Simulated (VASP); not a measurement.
Method: r2SCAN meta-GGA, VASP's PBE PAW potentials (set 64) (plane waves; VASP).

VASP ran on this input.

**KPOINTS**
```
Automatic mesh
0
Gamma
6 6 4
0 0 0
```

### INCAR
```
IBRION = 2
ENCUT = 400   ! plane-wave cut-off (eV)
PREC = Accurate
LMIXTAU = T
SIGMA = 0.05   ! width (eV)
LWAVE = F
NSW = 60   ! most ionic steps
LCHARG = F
EDIFF = 1E-6   ! SCF stop (eV)
EDIFFG = -0.02
SYSTEM = ScCuS2
ISIF = 3   ! ions, shape and volume
ISMEAR = 0   ! Gaussian
METAGGA = R2SCAN
LMAXMIX = 4
NELM = 100   ! most electronic steps
ALGO = Normal
LREAL = F   ! projection in real space or not
LASPH = T
```

POSCAR:
```
ScCuS2
1
    3.7377573058    -0.0000000000    -0.0000000000
   -1.8688786529     3.2369927822     0.0000000000
   -0.0000000000    -0.0000000000     5.9876317424
Sc Cu S
1 1 2
Direct
  0.0000000000   0.0000000000   0.0024867182
  0.3333330000   0.6666670000   0.4007643737
  0.6666670000   0.3333330000   0.2617722176
  0.3333330000   0.6666670000   0.7777666905
```

POTCAR, in this order: Sc_sv Cu S (PBE.64 set). Program: vasp_std.

Output of the run:

OUTCAR:
```
 ion  position               nearest neighbor table
   1  0.000  0.000  0.002-   4 2.54   4 2.54   4 2.54   3 2.66   3 2.66   3 2.66
   2  0.333  0.667  0.401-   4 2.26   3 2.31   3 2.31   3 2.31
   3  0.667  0.333  0.262-   2 2.31   2 2.31   2 2.31   1 2.66   1 2.66   1 2.66
   4  0.333  0.667  0.778-   2 2.26   1 2.54   1 2.54   1 2.54
  LATTYP: Found a hexagonal cell.
 ALAT       =     3.7377573058
 C/A-ratio  =     1.6019316538
 Subroutine PRICEL returns:
 Original cell was already a primitive cell.
 Subroutine GETGRP returns: Found  6 space group operations
The static configuration has the point symmetry C_3v.
The dynamic configuration has the point symmetry C_3v.
 Subroutine INISYM returns: Found  6 space group operations
 Subroutine IBZKPT returns following result:
 Found     24 irreducible k-points:

 Following reciprocal coordinates:
            Coordinates               Weight
  0.000000  0.000000  0.000000      1.000000
  0.166667 -0.000000  0.000000      6.000000
  0.333333 -0.000000  0.000000      6.000000
  0.500000 -0.000000  0.000000      3.000000
  0.166667  0.166667  0.000000      6.000000
  0.333333  0.166667  0.000000     12.000000
...
```

OSZICAR:
```
       N       E                     dE             d eps       ncg     rms          rms(c)
DAV:   1     0.279541588902E+03    0.27954E+03   -0.13259E+04  1008   0.153E+03
DAV:   2    -0.174178519901E+02   -0.29696E+03   -0.29092E+03  1024   0.483E+02
DAV:   3    -0.523665261137E+02   -0.34949E+02   -0.34457E+02  1610   0.157E+02
DAV:   4    -0.538691065318E+02   -0.15026E+01   -0.14982E+01  1584   0.310E+01
DAV:   5    -0.539013366934E+02   -0.32230E-01   -0.32116E-01  1578   0.510E+00    0.148E+01
DAV:   6    -0.474924911096E+02    0.64088E+01   -0.35605E+01  1496   0.128E+02    0.104E+01
DAV:   7    -0.438378740837E+02    0.36546E+01   -0.92099E+00  1304   0.997E+01    0.646E+00
DAV:   8    -0.441763539970E+02   -0.33848E+00   -0.21118E+00  1616   0.129E+01    0.300E+00
DAV:   9    -0.441150413927E+02    0.61313E-01   -0.27858E-01  1659   0.143E+01    0.102E+00
DAV:  10    -0.440965390389E+02    0.18502E-01   -0.27340E-01  1551   0.751E+00    0.498E-01
DAV:  11    -0.441899582128E+02   -0.93419E-01   -0.56735E-02  1391   0.248E+00    0.301E-01
DAV:  12    -0.441907298617E+02   -0.77165E-03   -0.97026E-03  1608   0.184E+00    0.190E-01
DAV:  13    -0.441913748339E+02   -0.64497E-03   -0.20698E-03  1597   0.416E-01    0.156E-01
DAV:  14    -0.441906603065E+02    0.71453E-03   -0.16247E-03  1380   0.394E-01    0.695E-02
DAV:  15    -0.441916440059E+02   -0.98370E-03   -0.12910E-03  1415   0.353E-01    0.253E-02
DAV:  16    -0.441916902766E+02   -0.46271E-04   -0.23572E-04  1601   0.198E-01    0.130E-02
DAV:  17    -0.441917353820E+02   -0.45105E-04   -0.49119E-05  1422   0.736E-02    0.127E-02
DAV:  18    -0.441917004075E+02    0.34975E-04   -0.14921E-05  1308   0.362E-02    0.483E-03
DAV:  19    -0.441917201147E+02   -0.19707E-04   -0.17598E-06  1008   0.219E-02    0.173E-03
DAV:  20    -0.441917150436E+02    0.50711E-05   -0.79443E-07   834   0.106E-02    0.187E-03
DAV:  21    -0.441917187077E+02   -0.36640E-05   -0.25259E-07   809   0.938E-03    0.107E-03
DAV:  22    -0.441917216863E+02   -0.29786E-05   -0.24618E-07   784   0.703E-03    0.871E-04
DAV:  23    -0.441917209599E+02    0.72634E-06   -0.81096E-08   764   0.468E-03
   1 F= -.44191721E+02 E0= -.44191721E+02  d E =-.441917E+02
```

File OUTCAR:
```
------------------------ aborting loop because EDIFF is reached ----------------------------------------
  FORCE on cell =-STRESS in cart. coord.  units (eV):
  Direction    XX          YY          ZZ          XY          YZ          ZX
  --------------------------------------------------------------------------------------
  Total       -0.0442059     -0.0442059      0.0755375      0.0000000      0.0000000      0.0000000
  in kB       -0.9776480     -0.9776480      1.6705730      0.0000000      0.0000000      0.0000000
  external PRESSURE =      -0.0949077 kB  Pullay stress =       0.0000000 kB
  volume of cell :       72.44
      direct lattice vectors                 reciprocal lattice vectors
     3.737757306  0.000000000  0.000000000     0.267540110  0.154464354  0.000000000
    -1.868878653  3.236992782  0.000000000     0.000000000  0.308928709  0.000000000
     0.000000000  0.000000000  5.987631742     0.000000000  0.000000000  0.167010939
 POSITION                                       TOTAL-FORCE (eV/Angst)
 -----------------------------------------------------------------------------------
      0.00000      0.00000      0.01489        -0.000000     -0.000000     -0.006288
     -0.00000      2.15800      2.39963         0.000000      0.000000     -0.000344
      1.86888      1.07900      1.56740        -0.000000      0.000000      0.006602
     -0.00000      2.15800      4.65698         0.000000     -0.000000      0.000029
 -----------------------------------------------------------------------------------
    total drift:                                0.000764     -0.000441     -0.010506
  FREE ENERGIE OF THE ION-ELECTRON SYSTEM (eV)
  ---------------------------------------------------
  free  energy   TOTEN  =       -44.1917209599 eV

  energy  without entropy=      -44.1917209599  energy(sigma->0) =      -44.19172096

 reached required accuracy - stopping structural energy minimisation
```
(Selected blocks of OUTCAR.)

**OUTCAR**
```
 val. band max:        5.1580634404   @ k =   0.0000   0.0000   0.0000

 cond. band min:       6.2651600001   @ k =   0.5000  -0.0000   0.5000


 Fermi energy:         5.3805023462

 k-point     1 :       0.0000    0.0000    0.0000
  band No.  band energies     occupation
      1     -46.8338      2.00000
      2     -24.5274      2.00000
      3     -24.4427      2.00000
      4     -24.4425      2.00000
      5      -9.6521      2.00000
      6      -7.9403      2.00000
      7      -0.8763      2.00000
      8       0.6438      2.00000
      9       0.6438      2.00000
     10       1.6815      2.00000
     11       2.4598      2.00000
     12       2.4599      2.00000
     13       3.0168      2.00000
     14       3.0169      2.00000
     15       5.0201      2.00000
     16       5.1580      2.00000
     17       5.1581      2.00000
     18       6.9204      0.00000
     19       6.9205      0.00000
     20       7.0523      0.00000
     21       8.1900      0.00000

 k-point     2 :       0.1667   -0.0000    0.0000
  band No.  band energies     occupation
      1     -46.8318      2.00000
      2     -24.5213      2.00000
      3     -24.4698      2.00000
      4     -24.4484      2.00000
      5      -9.4385      2.00000
      6      -7.8947      2.00000
      7      -0.5657      2.00000
      8       0.2290      2.00000
      9       0.6499      2.00000
     10       1.5786      2.00000
     11       2.1005      2.00000
     12       2.4193      2.00000
     13       2.8290      2.00000
     14       3.0666      2.00000
     15       4.1339      2.00000
     16       4.6867      2.00000
     17       4.9425      2.00000
     18       6.8128      0.00000
     19       7.2747      0.00000
     20       7.3764      0.00000
     21       8.4256      0.00000

 k-point     3 :       0.3333   -0.0000    0.0000
  band No.  band energies     occupation
      1     -46.8279      2.00000
      2     -24.5246      2.00000
      3     -24.5081      2.00000
...
```

The structure comes from a computed database's ScCuS2 entry (P3m1); how it stands against other phases isn't given here. It was relaxed first. The start is the result of an earlier pass.
